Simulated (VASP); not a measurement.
Method: PBE GGA, VASP's PBE PAW potentials (set 64) (plane waves; VASP).

VASP input:

File KPOINTS:
```
Automatic mesh
0
Gamma
10 10 6
0 0 0
```

**INCAR**
```
# general
SYSTEM  = Dy
PREC    = Accurate
ENCUT   = 480
LREAL   = .False.
LASPH   = .True.

# electronic loop
EDIFF   = 1E-7
NELM    = 100
ALGO    = Normal
LMAXMIX = 6

# smearing
ISMEAR  = 1
SIGMA   = 0.1

# functional
GGA     = PE

# ions
IBRION  = 2
NSW     = 40
ISIF    = 3
EDIFFG  = -0.01
PSTRESS = 300

# output
LWAVE   = .False.
LCHARG  = .False.
```

File POSCAR:
```
Dy
1
    1.5532542702    -2.6903149607     0.0000000000
    1.5532542702     2.6903149607     0.0000000000
   -0.0000000000    -0.0000000000     5.1020782096
Dy
2
Direct
  0.3333330000   0.6666670000   0.2500000000
  0.6666670000   0.3333330000   0.7500000000
```

POTCAR, in this order: Dy_3 (PBE.64 set). Program: vasp_std.

Output of the run:

**OUTCAR**
```
 ion  position               nearest neighbor table
   1  0.333  0.667  0.250-   2 3.12   2 3.12   2 3.12   2 3.12   2 3.12   2 3.12
   2  0.667  0.333  0.750-   1 3.12   1 3.12   1 3.12   1 3.12   1 3.12   1 3.12
  LATTYP: Found a hexagonal cell.
 ALAT       =     3.1065082352
 C/A-ratio  =     1.6423836099
 Subroutine PRICEL returns:
 Original cell was already a primitive cell.
 Subroutine GETGRP returns: Found 24 space group operations
The static configuration has the point symmetry D_3d.
 The point group associated with its full space group is D_6h.
The dynamic configuration has the point symmetry D_3d.
 Subroutine INISYM returns: Found 24 space group operations
 Subroutine IBZKPT returns following result:
 Found     56 irreducible k-points:

 Following reciprocal coordinates:
            Coordinates               Weight
  0.000000  0.000000  0.000000      1.000000
  0.100000  0.000000  0.000000      6.000000
  0.200000  0.000000  0.000000      6.000000
  0.300000  0.000000  0.000000      6.000000
  0.400000 -0.000000  0.000000      6.000000
  0.500000 -0.000000  0.000000      3.000000
  0.100000  0.100000  0.000000      6.000000
...
```

File OSZICAR:
```
       N       E                     dE             d eps       ncg     rms          rms(c)
DAV:   1     0.596432284792E+02    0.59643E+02   -0.85787E+03  1456   0.125E+03
DAV:   2    -0.385993022343E+01   -0.63503E+02   -0.61475E+02  1481   0.332E+02
DAV:   3    -0.740651268339E+01   -0.35466E+01   -0.32957E+01  2047   0.453E+01
DAV:   4    -0.750568700617E+01   -0.99174E-01   -0.98359E-01  1908   0.752E+00
DAV:   5    -0.750793269200E+01   -0.22457E-02   -0.22449E-02  1956   0.910E-01    0.305E+01
DAV:   6    -0.753855426459E+01   -0.30622E-01   -0.23425E-02  2177   0.158E+00    0.181E+01
DAV:   7    -0.756424653985E+01   -0.25692E-01   -0.45500E-02  1947   0.227E+00    0.438E-01
DAV:   8    -0.756404024315E+01    0.20630E-03   -0.22536E-03  1781   0.429E-01    0.923E-02
DAV:   9    -0.756405010050E+01   -0.98574E-05   -0.13839E-04  1857   0.111E-01    0.242E-02
DAV:  10    -0.756404336623E+01    0.67343E-05   -0.18056E-05  1856   0.364E-02    0.192E-02
DAV:  11    -0.756404377347E+01   -0.40724E-06   -0.10511E-06  1701   0.100E-02    0.185E-03
DAV:  12    -0.756404383628E+01   -0.62802E-07   -0.10737E-07  1012   0.325E-03
   1 F= 0.42019395E+00 E0= 0.42007486E+00  d E =0.420194E+00
```

**OUTCAR**
```
------------------------ aborting loop because EDIFF is reached ----------------------------------------
  FORCE on cell =-STRESS in cart. coord.  units (eV):
  Direction    XX          YY          ZZ          XY          YZ          ZX
  --------------------------------------------------------------------------------------
  Total        7.9795814      7.9795794      7.9814351      0.0000000      0.0000000     -0.0000000
  in kB      299.8250426    299.8249641    299.8946929      0.0000000      0.0000000     -0.0000000
  external PRESSURE =      -0.1517668 kB  Pullay stress =     300.0000000 kB
  volume of cell :       42.64
      direct lattice vectors                 reciprocal lattice vectors
     1.553254270 -2.690314961  0.000000000     0.321904797 -0.185851845  0.000000000
     1.553254270  2.690314961  0.000000000     0.321904797  0.185851845  0.000000000
     0.000000000  0.000000000  5.102078210     0.000000000  0.000000000  0.195998564
 POSITION                                       TOTAL-FORCE (eV/Angst)
 -----------------------------------------------------------------------------------
      1.55325      0.89677      1.27552        -0.000000     -0.000000      0.000000
      1.55325     -0.89677      3.82656         0.000000      0.000000      0.000000
 -----------------------------------------------------------------------------------
    total drift:                                0.000000      0.000065     -0.000009
  FREE ENERGIE OF THE ION-ELECTRON SYSTEM (eV)
  ---------------------------------------------------
  free  energy   TOTEN  =        -7.5640438363 eV

  energy  without entropy=       -7.5644011081  energy(sigma->0) =       -7.56416293
  enthalpy is  TOTEN    =         0.4201939492 eV   P V=        7.9842377855

 reached required accuracy - stopping structural energy minimisation
```
(Selected blocks of OUTCAR.)

### OUTCAR
```
 val. band max:        5.3838279228   @ k =   0.1000   0.1000   0.3333

 cond. band min:       5.3971287539   @ k =   0.4000   0.1000   0.3333


 Fermi energy:         5.3942718046

 k-point     1 :       0.0000    0.0000    0.0000
  band No.  band energies     occupation
      1     -18.4277      2.00000
      2     -16.4918      2.00000
      3     -16.4918      2.00000
      4     -16.2334      2.00000
      5     -16.2250      2.00000
      6     -16.2250      2.00000
      7      -0.1069      2.00000
      8       2.4652      2.00000
      9       7.4268      0.00000
     10       7.5432      0.00000
     11       7.5432      0.00000
     12       8.5299      0.00000
     13       8.5447      0.00000

 k-point     2 :       0.1000    0.0000    0.0000
  band No.  band energies     occupation
      1     -18.3601      2.00000
      2     -16.6753      2.00000
      3     -16.5464      2.00000
      4     -16.4166      2.00000
      5     -16.2573      2.00000
      6     -16.2484      2.00000
      7       0.3047      2.00000
      8       2.8630      2.00000
      9       6.6824     -0.00000
     10       7.7262      0.00000
     11       7.9240      0.00000
     12       7.9844      0.00000
     13       8.1899      0.00000

 k-point     3 :       0.2000    0.0000    0.0000
  band No.  band energies     occupation
      1     -18.1691      2.00000
      2     -17.1429      2.00000
      3     -16.8777      2.00000
      4     -16.6805      2.00000
      5     -16.3327      2.00000
      6     -16.3155      2.00000
      7       1.3483      2.00000
      8       3.6639      2.00000
      9       5.9256     -0.00000
     10       6.1228     -0.00000
     11       7.3048     -0.00000
     12       8.5760      0.00000
     13       8.5854      0.00000

 k-point     4 :       0.3000    0.0000    0.0000
  band No.  band energies     occupation
      1     -17.8920      2.00000
      2     -17.6932      2.00000
      3     -17.3870      2.00000
...
```

The 4f electrons are frozen in the core of the lanthanide potential, so the 4f levels and their magnetism are missing. The crystal is a metal: the band edges listed above are only the levels nearest the Fermi energy on this mesh, not a gap.

The compound is Dy in the hcp structure. It was relaxed first under an external pressure of 30 GPa. Real Dy has left hcp for other close-packed stackings at this pressure, so the hcp cell here is a hypothetical one.
